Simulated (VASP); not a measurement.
Consider the following.

```
V
1.0
   -1.47586     1.47586     1.47586
    1.47586    -1.47586     1.47586
    1.47586     1.47586    -1.47586
V
1
Direct
  0.00000   0.00000   0.00000
```

All values below come from PBEsol GGA, VASP's PBE PAW potentials (set 64) (plane waves; VASP). Settings: 480 eV cut-off, 20×20×20 Γ-centred mesh, first-order Methfessel-Paxton smearing of 0.10 eV, potentials V_sv.

Each row applies one change to this cell, which was relaxed at other settings and keeps the small stress of the first row; at a fixed cut-off the stress holds a Pulay part, so it need not integrate to ΔE exactly. Stress is in GPa, positive when the cell is compressed.

```csv
change,ΔE (meV/atom),σxx,σyy,σzz,"largest shear component, with its sign (GPa)",largest force (eV/Å)
none,0.0,1.34,1.34,1.34,0.00,0.000
uniaxial strain of +0.5 % along z,-0.4,0.56,0.56,-0.22,0.00,0.000
uniaxial strain of -0.5 % along z,1.0,2.07,2.07,2.89,0.00,0.000
uniaxial strain of +1.0 % along z,-0.2,-0.17,-0.17,-1.70,0.00,0.000
uniaxial strain of -1.0 % along z,2.6,2.85,2.85,4.50,0.00,0.000
uniaxial strain of +1.5 % along z,0.6,-0.85,-0.85,-3.10,0.00,0.000
uniaxial strain of -1.5 % along z,4.9,3.65,3.65,6.16,0.00,0.000
uniaxial strain of +2.0 % along z,2.0,-1.60,-1.60,-4.52,0.00,0.000
uniaxial strain of -2.0 % along z,7.9,4.47,4.47,7.84,0.00,0.000
uniaxial strain of +2.5 % along z,3.9,-2.30,-2.30,-5.85,0.00,0.000
uniaxial strain of -2.5 % along z,11.5,5.32,5.32,9.55,0.00,0.000
uniaxial strain of +3.0 % along z,6.3,-2.98,-2.98,-7.13,0.00,0.000
uniaxial strain of -3.0 % along z,15.8,6.22,6.22,11.27,0.00,0.000
```

Failed runs are left out, and for metals the shear rows, which the mesh's noise covers.

The compound is V in the bcc structure. The run is not spin-polarised, so no magnetic state was tried.
